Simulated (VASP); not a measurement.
# MgPtSe2Br2 in VASP: single point with PBE+D3(BJ)

Aim: the single point of MgPtSe2Br2 with PBE+D3(BJ).

All numbers are computed with VASP 6.6.1; they aren't measurements. Logs are shortened: lines on timing, memory, paths and dates and some standing lists are left out, and cuts for length are marked.

### Step 1. The cell of the first run

The cell holds a slab with vacuum, 6 atoms: a = 3.746 Å, b = 3.746 Å, c = 27.425 Å, α = 90.00°, β = 90.00°, γ = 120.00°.

### Step 2. Single point, PBE+D3(BJ)

Input file INCAR:

```
SYSTEM = MgPtSe2Br2
ALGO     = Normal         ! electronic algorithm
DIPOL    = 0.5 0.5 0.504
EDIFF    = 1E-6           ! SCF threshold, eV
ENCUT    = 520            ! plane-wave cutoff, eV
GGA      = PE             ! functional
IDIPOL   = 3            
ISIF     = 2              ! what is computed and relaxed
ISMEAR   = -1             ! smearing method
IVDW     = 12             ! dispersion correction
LASPH    = .True.         ! aspherical terms in the spheres
LCHARG   = .False.        ! write CHGCAR
LDIPOL   = .True.       
LREAL    = .False.        ! projectors in reciprocal space
LWAVE    = .False.        ! write WAVECAR
NBANDS   = 28             ! bands
NELM     = 60             ! most SCF steps
PREC     = Accurate       ! precision mode
SIGMA    = 0.02585        ! smearing width, eV
```

Input file KPOINTS:

```
k-points
0
Gamma
  12 12 1
  0 0 0
```

Input file POSCAR:

```
MgPtSe2Br2
1.0
    3.7458542337      0.0000000000      0.0000000000
   -1.8729271168      3.2440049253      0.0000000000
    0.0000000000      0.0000000000     27.4254264206
Br Mg Se Pt
2 1 2 1
Direct
    0.6666666667      0.3333333333      0.3281626277
    0.3333333333      0.6666666667      0.4406659912
    0.0000000000      0.0000000000      0.3844365904
    0.3333333333      0.6666666667      0.5769612265
    0.0000000000      0.0000000000      0.6718373723
    0.6666666667      0.3333333333      0.6243470221
```

Potentials or basis: VASP PAW PBE potentials, release 64 (Br, Mg, Se, Pt).

Launch:

```sh
$ cat potpaw_PBE.64/Br/POTCAR potpaw_PBE.64/Mg/POTCAR potpaw_PBE.64/Se/POTCAR potpaw_PBE.64/Pt/POTCAR > POTCAR
$ mpirun -np 1 vasp_std > vasp.out
```

OUTCAR:

```text
SYSTEM = MgPtSe2Br2
   EDIFF = 1E-6
   ENCUT = 520
   GGA = PE
   ISIF = 2
   ISMEAR = -1
   IVDW = 12
   LASPH = .True.
   LREAL = .False.
   NELM = 60
   PREC = Accurate
 IVDW          = 12

 ion  position               nearest neighbor table
   1  0.667  0.333  0.328-   3 2.66   3 2.66   3 2.66
   2  0.333  0.667  0.441-   3 2.66   3 2.66   3 2.66
   3  0.000  0.000  0.384-   2 2.66   2 2.66   2 2.66   1 2.66   1 2.66   1 2.66
   4  0.333  0.667  0.577-   6 2.52   6 2.52   6 2.52
   5  0.000  0.000  0.672-   6 2.52   6 2.52   6 2.52
   6  0.667  0.333  0.624-   4 2.52   4 2.52   4 2.52   5 2.52   5 2.52   5 2.52

  LATTYP: Found a hexagonal cell.
 ALAT       =     3.7458542337
 C/A-ratio  =     7.3215412853

  Lattice vectors:

 A1 = (   3.7458542337,   0.0000000000,   0.0000000000)
 A2 = (  -1.8729271168,   3.2440049253,   0.0000000000)
 A3 = (   0.0000000000,   0.0000000000,  27.4254264206)

Analysis of symmetry for initial positions (statically):
=====================================================================
 Subroutine PRICEL returns:
 Original cell was already a primitive cell.

 Routine SETGRP: Setting up the symmetry group for a
 hexagonal supercell.

 Subroutine GETGRP returns: Found  6 space group operations
 (whereof  6 operations were pure point group operations)
 out of a pool of 24 trial point group operations.

The static configuration has the point symmetry C_3v.

Analysis of symmetry for dynamics (positions and initial velocities):
=====================================================================
 Subroutine PRICEL returns:
 Original cell was already a primitive cell.

 Routine SETGRP: Setting up the symmetry group for a
 hexagonal supercell.

 Subroutine GETGRP returns: Found  6 space group operations
 (whereof  6 operations were pure point group operations)
 out of a pool of 24 trial point group operations.

The dynamic configuration has the point symmetry C_3v.

 Subroutine INISYM returns: Found  6 space group operations
 (whereof  6 operations are pure point group operations),
 and found     1 'primitive' translations

----------------------------------------------------------------------------------------

                                     Primitive cell

  volume of cell :     333.2620

  direct lattice vectors                    reciprocal lattice vectors
     3.745854234  0.000000000  0.000000000     0.266961803  0.154130469  0.000000000
    -1.872927117  3.244004925  0.000000000     0.000000000  0.308260938  0.000000000
[... 88 lines left out ...]
   LREAL  =      F    real-space projection
[... 7 lines left out ...]
   TEBEG  =    0.0;   TEEND  =   0.0 temperature during run
   PSTRESS=    0.0 pullay stress
   NELECT =      38.0000    total number of electrons
   NUPDOWN=      -1.0000    fix difference up-down
   EMIN   =  10.00;   EMAX   =-10.00  energy-range for DOS
   EFERMI =   0.00;   METHOD = LEGACY
   ISMEAR =    -1;   SIGMA  =   0.03  broadening in eV -4-tet -1-fermi 0-gaus
   EFERMI_NEDOS =   21; number of points for ismear=-14 and -15
   IALGO  =     38    algorithm
   IMIX   =      4    mixing-type and parameters
     AMIX     =   0.40;   BMIX     =  1.00
     AMIX_MAG =   1.60;   BMIX_MAG =  1.00
  volume/ion in A,a.u.               =      55.54       374.83
  Fermi-wavevector in a.u.,A,eV,Ry     =   0.793854  1.500167  8.574454  0.630205
  Thomas-Fermi vector in A             =   1.899872
   LORBIT       =      0    0 simple, 1 ext, 2 COOP (PROOUT), +10 PAW based schemes
   GGA     = PE    functional components
   LHFCALC =     F    Hartree Fock is set to
   AEXX    =    0.0000 exact exchange contribution
   IVDW    =    12    specifies the selected vdW correction
   LEPSILON=     F    determine dielectric tensor
   LRPA    =     F    only Hartree local field effects (RPA)
 non-spin polarized calculation
  energy-cutoff  :      520.00
  volume of cell :      333.26
 maximum number of plane-waves:      9025
 NGX is ok and might be reduce to    28
   NGX = 13   NGY = 13   NGZ =101

 number of electron      38.0000002 magnetization

 dipolmoment           0.000000      0.000000      0.006784 electrons x Angstroem

 Free energy of the ion-electron system (eV)
  ---------------------------------------------------
  ext. energy  EPLUGINS =         0.00000000
  ---------------------------------------------------
  free energy    TOTEN  =       -23.53749792 eV

  energy without entropy =      -23.53749792  energy(sigma->0) =      -23.53749792

 E-fermi :  -1.2381     XC(G=0):  -4.4533

 val. band max:       -1.8770829572   @ k =   0.1667   0.1667   0.0000
 cond. band min:      -0.4749146856   @ k =   0.2500   0.0000   0.0000
 fundamental gap:      1.4021682716
 Fermi energy:        -1.2381457962

 k-point     1 :       0.0000    0.0000    0.0000
  band No.  band energies     occupation
      1     -17.2698      2.00000
      2     -16.7719      2.00000
      3     -15.8360      2.00000
      4     -14.0346      2.00000
      5      -6.9461      2.00000
      6      -6.9394      2.00000
[... 578 lines left out ...]
     27       6.3831      0.00000
     28       6.4451      0.00000

------------------------ aborting loop because EDIFF is reached ----------------------------------------

 vacuum level on the upper side and lower side of the slab       (xc-potential included)        -0.155        -0.248

 Edisp (eV)   -1.66737

 E8    (eV) :    -0.7279

  FORCE on cell =-STRESS in cart. coord.  units (eV):
  Direction    XX          YY          ZZ          XY          YZ          ZX
  --------------------------------------------------------------------------------------
  -------------------------------------------------------------------------------------
  Total      -0.08214    -0.08214    -0.06636    -0.00000     0.00000     0.00000
  in kB      -0.39487    -0.39487    -0.31905    -0.00000     0.00000     0.00000
  external pressure =       -0.37 kB  Pullay stress =        0.00 kB

 VOLUME and BASIS-vectors are now :
 -----------------------------------------------------------------------------
  energy-cutoff  :      520.00
  volume of cell :      333.26
      direct lattice vectors                 reciprocal lattice vectors
     3.745854234  0.000000000  0.000000000     0.266961803  0.154130469  0.000000000
    -1.872927117  3.244004925  0.000000000     0.000000000  0.308260938  0.000000000
     0.000000000  0.000000000 27.425426421     0.000000000  0.000000000  0.036462514

 POSITION                                       TOTAL-FORCE (eV/Angst)
 -----------------------------------------------------------------------------------
      1.87293      1.08133      9.00000         0.000000     -0.000000      0.015293
     -0.00000      2.16267     12.08545         0.000000     -0.000000     -0.015800
      0.00000      0.00000     10.54334        -0.000000     -0.000000      0.000021
     -0.00000      2.16267     15.82341        -0.000000      0.000000     -0.000510
      0.00000      0.00000     18.42543         0.000000     -0.000000      0.001011
      1.87293      1.08133     17.12298        -0.000000      0.000000     -0.000015
 -----------------------------------------------------------------------------------
    total drift:                                0.000000     -0.000000     -0.000068

  FREE ENERGIE OF THE ION-ELECTRON SYSTEM (eV)
  ---------------------------------------------------
  free  energy   TOTEN  =       -25.2048715405 eV

  energy  without entropy=      -25.2048715405  energy(sigma->0) =      -25.20487154

 vacuum level on the upper side and lower side of the slab         3.654         3.559
```

OSZICAR:

```text
N       E                     dE             d eps       ncg     rms          rms(c)
DAV:   1     0.280439595939E+03    0.28044E+03   -0.13583E+04  1064   0.104E+03
DAV:   2     0.872725292051E+01   -0.27171E+03   -0.25933E+03  1592   0.191E+02
DAV:   3    -0.238986487479E+02   -0.32626E+02   -0.32387E+02  1316   0.728E+01
[... 12 lines left out ...]
DAV:  16    -0.235374593353E+02   -0.14979E-04   -0.23838E-06  1200   0.806E-03    0.273E-03
DAV:  17    -0.235374772812E+02   -0.17946E-04   -0.10993E-06   992   0.495E-03    0.124E-03
DAV:  18    -0.235374881276E+02   -0.10846E-04   -0.66618E-07  1004   0.307E-03    0.974E-04
DAV:  19    -0.235374933785E+02   -0.52508E-05   -0.24183E-07   924   0.154E-03    0.682E-04
DAV:  20    -0.235374971444E+02   -0.37660E-05   -0.18463E-07   972   0.175E-03    0.395E-04
DAV:  21    -0.235374979189E+02   -0.77446E-06   -0.31770E-08  1044   0.777E-04
   1 F= -.25204872E+02 E0= -.25204872E+02  d E =-.316881E-11
```

stdout:

```text
POSCAR found type information on POSCAR BrMgSePt
 POSCAR found :  4 types and       6 ions
 scaLAPACK will be used
 LDA part: xc-table for (Slater+PW92), standard interpolation
 POSCAR, INCAR and KPOINTS ok, starting setup
 FFT: planning ... GRIDC
 FFT: planning ... GRID_SOFT
 FFT: planning ... GRID
 WAVECAR not read
 entering main loop
```

Wall time 4.6 min (1 thread of AMD EPYC 7R43 (Zen 3), shared host); peak memory 0.49 GiB.

What came out:

```
Free energy                : -25.2049 eV
Largest force              : 0.016 eV/Å
Band gap on the k mesh     : 1.40 eV (least direct gap 1.56 eV)
Dispersion energy per atom : -0.278 eV
```

Forces on the atoms (eV/Å):
```
Br   0.000  0.000  0.015
Br   0.000  0.000 -0.016
Mg   0.000  0.000  0.000
Se   0.000  0.000 -0.001
Se   0.000  0.000  0.001
Pt   0.000  0.000  0.000
```

Caveat: spin-orbit coupling is left out, which moves the levels of the heavy elements.
